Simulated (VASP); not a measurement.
These are LDA (Ceperley-Alder, Perdew-Zunger), VASP's LDA PAW potentials (set 64) (plane waves; VASP) values and carry that method's errors.

A VASP calculation is set up with these files.

### POSCAR
```
HfSeS
1
    3.6238901898    -0.0000000000    -0.0000000000
   -1.8119450949     3.1383812588     0.0000000000
    0.0000000000     0.0000000000     5.8114294185
Hf Se S
1 1 1
Direct
  1.0000000000   0.0000000000   0.9873505821
  0.3333330000   0.6666670000   0.2640030477
  0.6666670000   0.3333330000   0.7486363702
```

**KPOINTS**
```
Automatic mesh
0
Gamma
6 6 4
0 0 0
```

INCAR:
```
SYSTEM = HfSeS
PREC = Accurate
ENCUT = 400
EDIFF = 1E-6
NELM = 100
ALGO = Normal
LREAL = .FALSE.
LASPH = .TRUE.
ISMEAR = 0
SIGMA = 0.05
LMAXMIX = 6
LWAVE = .FALSE.
LCHARG = .FALSE.
IBRION = 2
ISIF = 3
NSW = 60
EDIFFG = -0.02
```

POTCAR, in this order: Hf_pv Se S (LDA.64 set). Program: vasp_std.

The run wrote:

### OSZICAR
```
       N       E                     dE             d eps       ncg     rms          rms(c)
DAV:   1     0.789550518513E+02    0.78955E+02   -0.98589E+03   728   0.106E+03
DAV:   2    -0.210605351405E+02   -0.10002E+03   -0.97898E+02   958   0.231E+02
DAV:   3    -0.253816912103E+02   -0.43212E+01   -0.43128E+01   972   0.446E+01
DAV:   4    -0.254269864163E+02   -0.45295E-01   -0.45283E-01   931   0.527E+00
DAV:   5    -0.254278794398E+02   -0.89302E-03   -0.89291E-03  1023   0.646E-01    0.523E+01
DAV:   6    -0.240506977174E+02    0.13772E+01   -0.48198E+00   860   0.107E+01    0.378E+01
DAV:   7    -0.239637858452E+02    0.86912E-01   -0.13894E+00   958   0.744E+00    0.308E+00
DAV:   8    -0.239257630473E+02    0.38023E-01   -0.16079E-01   867   0.270E+00    0.171E+00
DAV:   9    -0.239214840607E+02    0.42790E-02   -0.33908E-02  1000   0.113E+00    0.546E-01
DAV:  10    -0.239216060779E+02   -0.12202E-03   -0.25382E-03   930   0.324E-01    0.208E-01
DAV:  11    -0.239216450841E+02   -0.39006E-04   -0.23006E-04  1000   0.100E-01    0.252E-01
DAV:  12    -0.239216045860E+02    0.40498E-04   -0.15009E-04   937   0.727E-02    0.361E-02
DAV:  13    -0.239216051293E+02   -0.54325E-06   -0.96806E-06   979   0.210E-02
   1 F= -.23921605E+02 E0= -.23921605E+02  d E =-.239216E+02
       N       E                     dE             d eps       ncg     rms          rms(c)
DAV:   1    -0.239230024554E+02   -0.13979E-02   -0.61646E-02   734   0.187E+00    0.644E-01
DAV:   2    -0.239220502361E+02    0.95222E-03   -0.40733E-03   979   0.445E-01    0.175E-01
DAV:   3    -0.239217549066E+02    0.29533E-03   -0.49820E-04   895   0.156E-01    0.855E-02
DAV:   4    -0.239217077551E+02    0.47152E-04   -0.11922E-04  1002   0.798E-02    0.815E-02
DAV:   5    -0.239217058755E+02    0.18795E-05   -0.67401E-06   937   0.166E-02    0.405E-02
DAV:   6    -0.239217050437E+02    0.83186E-06   -0.16019E-06   731   0.920E-03
   2 F= -.23921705E+02 E0= -.23921705E+02  d E =-.999144E-04
       N       E                     dE             d eps       ncg     rms          rms(c)
DAV:   1    -0.239220093582E+02   -0.30348E-03   -0.10382E-02   748   0.766E-01    0.267E-01
DAV:   2    -0.239218503424E+02    0.15902E-03   -0.69204E-04   979   0.183E-01    0.724E-02
DAV:   3    -0.239218006073E+02    0.49735E-04   -0.82873E-05   902   0.635E-02    0.353E-02
DAV:   4    -0.239217925109E+02    0.80964E-05   -0.20643E-05   988   0.332E-02    0.333E-02
DAV:   5    -0.239217921989E+02    0.31203E-06   -0.10056E-06   612   0.679E-03
   3 F= -.23921792E+02 E0= -.23921792E+02  d E =-.187070E-03
       N       E                     dE             d eps       ncg     rms          rms(c)
DAV:   1    -0.239220730516E+02   -0.28054E-03   -0.14192E-02   748   0.878E-01    0.128E-01
DAV:   2    -0.239219054870E+02    0.16756E-03   -0.81232E-04   916   0.200E-01    0.529E-02
DAV:   3    -0.239218706206E+02    0.34866E-04   -0.75118E-05   979   0.558E-02    0.354E-02
DAV:   4    -0.239218621748E+02    0.84458E-05   -0.10650E-05   937   0.197E-02    0.212E-02
DAV:   5    -0.239218602092E+02    0.19656E-05   -0.30746E-06   764   0.118E-02    0.930E-03
DAV:   6    -0.239218601768E+02    0.32370E-07   -0.46648E-07   458   0.518E-03
   4 F= -.23921860E+02 E0= -.23921860E+02  d E =-.679779E-04
```

File OUTCAR:
```
------------------------ aborting loop because EDIFF is reached ----------------------------------------
  FORCE on cell =-STRESS in cart. coord.  units (eV):
  Direction    XX          YY          ZZ          XY          YZ          ZX
  --------------------------------------------------------------------------------------
  Total       -0.0057003     -0.0057003      0.0103095     -0.0000000      0.0000000      0.0000000
  in kB       -0.1383848     -0.1383848      0.2502834     -0.0000000      0.0000000      0.0000000
  external PRESSURE =      -0.0088287 kB  Pullay stress =       0.0000000 kB
  volume of cell :       66.00
      direct lattice vectors                 reciprocal lattice vectors
     3.618433775 -0.000000000 -0.000000000     0.276362665  0.159558044  0.000000000
    -1.809216887  3.133655864 -0.000000000     0.000000000  0.319116088  0.000000000
    -0.000000000  0.000000000  5.820311134     0.000000000  0.000000000  0.171812121
  FREE ENERGIE OF THE ION-ELECTRON SYSTEM (eV)
  ---------------------------------------------------
  free  energy   TOTEN  =       -23.9218601768 eV

  energy  without entropy=      -23.9218601585  energy(sigma->0) =      -23.92186017

 reached required accuracy - stopping structural energy minimisation
```
(Selected blocks of OUTCAR.)

File CONTCAR:
```
HfSeS
   1.00000000000000
     3.6184337749972606   -0.0000000000000000   -0.0000000000000000
    -1.8092168874986303    3.1336558636396679   -0.0000000000000000
    -0.0000000000000000    0.0000000000000000    5.8203111335599873
  Hf              Se              S
     1     1     1
Direct
     0.0000000000000000    0.0000000000000000    0.9870087297310463
     0.3333330000000032    0.6666669999999968    0.2641221398379632
     0.6666669999999968    0.3333330000000032    0.7488591304309945
```

The structure comes from a computed database's HfSeS entry (P3m1); how it stands against other phases isn't given here. This run relaxes it. Symmetry was kept, so distortions that lower it aren't found. The start is the result of an earlier pass.
